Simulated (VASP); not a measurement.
Method: rev-vdW-DF2, VASP's PBE PAW potentials (set 64) (plane waves; VASP 6.6.1).

A VASP calculation is set up with these files.

**INCAR**
```
SYSTEM = Cu3Au
PREC = Accurate
ENCUT = 520
EDIFF = 1E-7
NELM = 100
ALGO = Normal
LREAL = .FALSE.
LASPH = .TRUE.
ISMEAR = -5
GGA = MK
PARAM1 = 0.1234568
PARAM2 = 0.7114
ZAB_VDW = -1.8867
LUSE_VDW = .TRUE.
AGGAC = 0.0
LMAXMIX = 6
LWAVE = .FALSE.
LCHARG = .TRUE.
LORBIT = 11
NEDOS = 601
ISIF = 2
LEFG = .TRUE.
```

### POSCAR
```
Cu3Au
1
    3.7525907868    -0.0000000000     0.0000000000
    0.0000000000     3.7525907868     0.0000000000
   -0.0000000000     0.0000000000     3.7525907868
Cu Au
3 1
Direct
  0.0000000000   0.5000000000   0.5000000000
  0.5000000000   0.0000000000   0.5000000000
  0.5000000000   0.5000000000   0.0000000000
  0.0000000000   0.0000000000   0.0000000000
```

KPOINTS:
```
kpoints
0
Gamma
9 9 9
0 0 0
```

POTCAR, in this order: Cu Au (PBE.64 set). Program: vasp_std.

Unless said otherwise, spin-orbit coupling is left out, though it shifts the bands of the heavy elements here.

Problem. Estimate the energy per atom (σ→0), band gap (on the k-mesh).

Solution. 
```json
{
 "energy per atom (σ→0)": "-1.213 eV/atom",
 "band gap (on the k-mesh)": "none (metal, semimetal or under 0.01 eV)"
}
```

**OSZICAR**
```
...
DAV:  13    -0.485022601478E+01    0.12473E-03   -0.20710E-04  2640   0.156E-01    0.162E-02
DAV:  14    -0.485021993409E+01    0.60807E-05   -0.19999E-05  2408   0.474E-02    0.101E-02
DAV:  15    -0.485021740189E+01    0.25322E-05   -0.58380E-07  1750   0.980E-03    0.363E-03
DAV:  16    -0.485021890209E+01   -0.15002E-05   -0.11517E-07  1020   0.942E-03    0.162E-03
DAV:  17    -0.485021930504E+01   -0.40296E-06   -0.33170E-08  1012   0.210E-03    0.254E-04
DAV:  18    -0.485021951176E+01   -0.20672E-06   -0.14713E-08  1000   0.127E-03    0.324E-04
DAV:  19    -0.485021951996E+01   -0.82046E-08   -0.31338E-09  1000   0.716E-04
   1 F= -.48502195E+01 E0= -.48502195E+01  d E =0.000000E+00
```

The compound is Cu3Au in the L1_2 structure. It was relaxed first.
